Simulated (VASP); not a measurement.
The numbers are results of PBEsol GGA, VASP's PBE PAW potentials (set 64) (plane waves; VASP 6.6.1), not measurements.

Input for VASP

File POSCAR:
```
HfS2
1
    1.7944365043    -3.1080549880     0.0000000000
    1.7944365043     3.1080549880    -0.0000000000
   -0.0000000000    -0.0000000000     5.9232833877
Hf S
1 2
Direct
  0.0000000000   0.0000000000   0.0000000000
  0.3333330000   0.6666670000   0.2441744056
  0.6666670000   0.3333330000   0.7558255944
```

File KPOINTS:
```
Automatic
0
G
  11 11 6
```

INCAR:
```
SYSTEM  =  HfS2
PREC  =  Accurate; ENCUT  =  400; LREAL  =  .FALSE.
LASPH  =  .TRUE.; NBANDS  =  45
EDIFF  =  1E-7; NELM  =  100; ALGO  =  Normal
LMAXMIX  =  6
ISMEAR  =  0; SIGMA  =  0.01
GGA  =  PS
LWAVE  =  .FALSE.; LCHARG  =  .FALSE.; NEDOS  =  1001
LOPTICS  =  .TRUE.; CSHIFT  =  0.1
```

POTCAR, in this order: Hf_pv S (PBE.64 set). Program: vasp_std.

Output of the run:

### OSZICAR
```
       N       E                     dE             d eps       ncg     rms          rms(c)
DAV:   1     0.870151352054E+02    0.87015E+02   -0.73086E+03  7560   0.352E+02
DAV:   2    -0.212608087993E+02   -0.10828E+03   -0.10216E+03  9091   0.122E+02
DAV:   3    -0.256523479456E+02   -0.43915E+01   -0.43504E+01  9112   0.204E+01
DAV:   4    -0.256824866777E+02   -0.30139E-01   -0.30134E-01  8851   0.182E+00
DAV:   5    -0.256827456129E+02   -0.25894E-03   -0.25893E-03  8950   0.165E-01    0.527E+01
DAV:   6    -0.241840608213E+02    0.14987E+01   -0.15608E+00  8498   0.372E+00    0.378E+01
DAV:   7    -0.241334410874E+02    0.50620E-01   -0.53463E-01  8468   0.291E+00    0.292E+00
DAV:   8    -0.240681586634E+02    0.65282E-01   -0.13096E-01  8221   0.125E+00    0.165E+00
DAV:   9    -0.240649555543E+02    0.32031E-02   -0.11826E-02  8763   0.417E-01    0.763E-01
DAV:  10    -0.240651068619E+02   -0.15131E-03   -0.26346E-03  8532   0.141E-01    0.249E-01
DAV:  11    -0.240651111775E+02   -0.43156E-05   -0.49426E-05  8935   0.211E-02    0.350E-01
DAV:  12    -0.240650932880E+02    0.17890E-04   -0.18814E-05  8488   0.165E-02    0.269E-02
DAV:  13    -0.240650939367E+02   -0.64872E-06   -0.60840E-06  8857   0.640E-03    0.312E-02
DAV:  14    -0.240650931126E+02    0.82408E-06   -0.13737E-06  8615   0.320E-03    0.868E-03
DAV:  15    -0.240650931930E+02   -0.80361E-07   -0.11888E-07  8057   0.101E-03
   1 F= -.24065093E+02 E0= -.24065093E+02  d E =-.957695E-32
 imaginary and real dielectric function
```

**OUTCAR**
```
------------------------ aborting loop because EDIFF is reached ----------------------------------------
  FORCE on cell =-STRESS in cart. coord.  units (eV):
  Direction    XX          YY          ZZ          XY          YZ          ZX
  --------------------------------------------------------------------------------------
  Total       -0.0308373     -0.0308373      0.0231332      0.0000000      0.0000000      0.0000000
  in kB       -0.7477854     -0.7477853      0.5609657      0.0000000      0.0000000      0.0000000
  external PRESSURE =      -0.3115350 kB  Pullay stress =       0.0000000 kB
  volume of cell :       66.07
      direct lattice vectors                 reciprocal lattice vectors
     1.794436504 -3.108054988  0.000000000     0.278639004 -0.160872315  0.000000000
     1.794436504  3.108054988  0.000000000     0.278639004  0.160872315  0.000000000
     0.000000000  0.000000000  5.923283388     0.000000000  0.000000000  0.168825284
  FREE ENERGIE OF THE ION-ELECTRON SYSTEM (eV)
  ---------------------------------------------------
  free  energy   TOTEN  =       -24.0650931930 eV

  energy  without entropy=      -24.0650931930  energy(sigma->0) =      -24.06509319

 plasma frequency squared (from intraband transitions) (eV^2)
  --------------------------------------------------------------------------------------
       0.000       0.000       0.000
       0.000       0.000      -0.000
       0.000      -0.000       0.000

 plasma frequency squared (from interband transitions, int dw w eps(2)(w)) (eV^2)
  --------------------------------------------------------------------------------------
     475.815       0.000       0.000       0.000       0.000      -0.000
       0.000      -0.000     475.815       0.000       0.000      -0.000
       0.000       0.000       0.000       0.000     475.790       0.000
```
(Selected blocks of OUTCAR.)

The dielectric response may not be converged in the k-mesh; for small gaps it tends to come out too large. Without a dispersion term in the relaxation, distances and binding between the weakly bound layers, chains or molecules are unreliable, and so is what depends on them.

The compound is HfS2 in the 1T layered structure. It was relaxed first.
